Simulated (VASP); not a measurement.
These are PBEsol GGA, VASP's PBE PAW potentials (set 64) (plane waves; VASP) values and carry that method's errors.

The input files of a VASP run:

### KPOINTS
```
Automatic mesh
0
Gamma
6 6 6
0 0 0
```

File POSCAR:
```
K2S
1
    0.0000000000     3.6674286000     3.6674286000
    3.6674286000     0.0000000000     3.6674286000
    3.6674286000     3.6674286000     0.0000000000
K S
2 1
Direct
  0.2500000000   0.2500000000   0.2500000000
  0.7500000000   0.7500000000   0.7500000000
 -0.0272670612   0.0272670612  -0.0272670612
```

INCAR:
```
SYSTEM = K2S
PREC = Accurate; ENCUT = 480; LREAL = .FALSE.
LASPH = .TRUE.
EDIFF = 1E-7; NELM = 100; ALGO = Normal
ISMEAR = 0; SIGMA = 0.05
GGA = PS
ISIF = 2
LWAVE = .FALSE.; LCHARG = .FALSE.
```

POTCAR, in this order: K_sv S (PBE.64 set). Program: vasp_std.

Output of the run:

File OUTCAR:
```
 ion  position               nearest neighbor table
   1  0.250  0.250  0.250-   3 3.06   3 3.06   3 3.30   3 3.30   2 3.67   2 3.67   2 3.67   2 3.67
                             2 3.67   2 3.67
   2  0.750  0.750  0.750-   3 3.06   3 3.06   3 3.30   3 3.30   1 3.67   1 3.67   1 3.67   1 3.67
                             1 3.67   1 3.67
   3  0.973  0.027  0.973-   2 3.06   2 3.06   1 3.06   1 3.06   1 3.30   2 3.30   1 3.30   2 3.30
  LATTYP: Found a face centered cubic cell.
 ALAT       =     7.3348572000
 Subroutine PRICEL returns:
 Original cell was already a primitive cell.
 Subroutine GETGRP returns: Found  8 space group operations
The static configuration has the point symmetry C_4v.
The dynamic configuration has the point symmetry C_4v.
 Subroutine INISYM returns: Found  8 space group operations
 Subroutine IBZKPT returns following result:
 Found     30 irreducible k-points:

 Following reciprocal coordinates:
            Coordinates               Weight
  0.000000  0.000000  0.000000      1.000000
  0.166667  0.000000  0.000000      8.000000
  0.333333  0.000000  0.000000      8.000000
  0.500000  0.000000  0.000000      4.000000
  0.166667  0.166667  0.000000      4.000000
  0.166667  0.000000  0.166667      2.000000
...
```

File OSZICAR:
```
       N       E                     dE             d eps       ncg     rms          rms(c)
DAV:   1     0.152112112302E+03    0.15211E+03   -0.10713E+04   960   0.122E+03
DAV:   2     0.163720814179E+00   -0.15195E+03   -0.14969E+03  1112   0.332E+02
DAV:   3    -0.109106440774E+02   -0.11074E+02   -0.11056E+02  1824   0.722E+01
DAV:   4    -0.111595138524E+02   -0.24887E+00   -0.24881E+00  1376   0.101E+01
DAV:   5    -0.111699326381E+02   -0.10419E-01   -0.10419E-01  1616   0.132E+00    0.546E+00
DAV:   6    -0.989149637457E+01    0.12784E+01   -0.39331E+00  1080   0.889E+00    0.491E+00
DAV:   7    -0.981107602549E+01    0.80420E-01   -0.98849E-01  1264   0.390E+00    0.365E+00
DAV:   8    -0.982605923116E+01   -0.14983E-01   -0.26732E-01  1080   0.240E+00    0.873E-01
DAV:   9    -0.981311026148E+01    0.12949E-01   -0.87046E-02  1200   0.103E+00    0.464E-01
DAV:  10    -0.981667708964E+01   -0.35668E-02   -0.63064E-03  1056   0.404E-01    0.101E-01
DAV:  11    -0.981676909365E+01   -0.92004E-04   -0.16086E-03  1416   0.147E-01    0.843E-02
DAV:  12    -0.981694119324E+01   -0.17210E-03   -0.27574E-04  1056   0.741E-02    0.448E-02
DAV:  13    -0.981696311352E+01   -0.21920E-04   -0.40306E-05  1184   0.253E-02    0.624E-03
DAV:  14    -0.981696471768E+01   -0.16042E-05   -0.43425E-06  1248   0.907E-03    0.421E-03
DAV:  15    -0.981696470426E+01    0.13419E-07   -0.31028E-07  1080   0.347E-03
   1 F= -.98169647E+01 E0= -.98169647E+01  d E =-.183877E-16
```

### OUTCAR
```
------------------------ aborting loop because EDIFF is reached ----------------------------------------
  FORCE on cell =-STRESS in cart. coord.  units (eV):
  Direction    XX          YY          ZZ          XY          YZ          ZX
  --------------------------------------------------------------------------------------
  Total        0.2492131      0.0902321      0.2492131      0.0000000      0.0000000      0.0000000
  in kB        4.0473098      1.4654010      4.0473098      0.0000000      0.0000000      0.0000000
  external PRESSURE =       3.1866735 kB  Pullay stress =       0.0000000 kB
  volume of cell :       98.65
      direct lattice vectors                 reciprocal lattice vectors
     0.000000000  3.667428600  3.667428600    -0.136335306  0.136335306  0.136335306
     3.667428600  0.000000000  3.667428600     0.136335306 -0.136335306  0.136335306
     3.667428600  3.667428600  0.000000000     0.136335306  0.136335306 -0.136335306
 POSITION                                       TOTAL-FORCE (eV/Angst)
 -----------------------------------------------------------------------------------
      1.83371      1.83371      1.83371         0.000000     -0.232290      0.000000
      5.50114      5.50114      5.50114        -0.000000     -0.232290     -0.000000
      3.66743      7.13486      3.66743         0.000000      0.464579      0.000000
 -----------------------------------------------------------------------------------
    total drift:                               -0.000000      0.000252     -0.000000
  FREE ENERGIE OF THE ION-ELECTRON SYSTEM (eV)
  ---------------------------------------------------
  free  energy   TOTEN  =        -9.8169647043 eV

  energy  without entropy=       -9.8169647043  energy(sigma->0) =       -9.81696470
```
(Selected blocks of OUTCAR.)

File OUTCAR:
```
 val. band max:       -0.3429767439   @ k =   0.5000   0.5000   0.0000

 cond. band min:       1.9861514140   @ k =   0.0000   0.0000   0.0000


 Fermi energy:        -0.0651194844

 k-point     1 :       0.0000    0.0000    0.0000
  band No.  band energies     occupation
      1     -29.3239      2.00000
      2     -29.2287      2.00000
      3     -13.0011      2.00000
      4     -13.0011      2.00000
      5     -12.9991      2.00000
      6     -12.7397      2.00000
      7     -12.7330      2.00000
      8     -12.7330      2.00000
      9      -9.9654      2.00000
     10      -0.5877      2.00000
     11      -0.5663      2.00000
     12      -0.5663      2.00000
     13       1.9862      0.00000
     14       5.0498      0.00000
     15       5.0860      0.00000
     16       7.0258      0.00000

 k-point     2 :       0.1667    0.0000    0.0000
  band No.  band energies     occupation
      1     -29.3172      2.00000
      2     -29.2348      2.00000
      3     -12.9960      2.00000
      4     -12.9859      2.00000
      5     -12.9840      2.00000
      6     -12.7903      2.00000
      7     -12.7540      2.00000
      8     -12.7530      2.00000
      9      -9.8995      2.00000
     10      -0.7569      2.00000
     11      -0.5419      2.00000
     12      -0.5318      2.00000
     13       2.5471      0.00000
     14       5.0992      0.00000
     15       5.1381      0.00000
     16       6.5308      0.00000

 k-point     3 :       0.3333    0.0000    0.0000
  band No.  band energies     occupation
      1     -29.2992      2.00000
      2     -29.2516      2.00000
      3     -12.9954      2.00000
      4     -12.9431      2.00000
      5     -12.9412      2.00000
      6     -12.8763      2.00000
      7     -12.8071      2.00000
      8     -12.8055      2.00000
      9      -9.7772      2.00000
     10      -0.9541      2.00000
     11      -0.4672      2.00000
     12      -0.4622      2.00000
     13       3.5707      0.00000
...
```

The compound is K2S in the antifluorite structure. This cell was strained or had an atom moved on purpose.
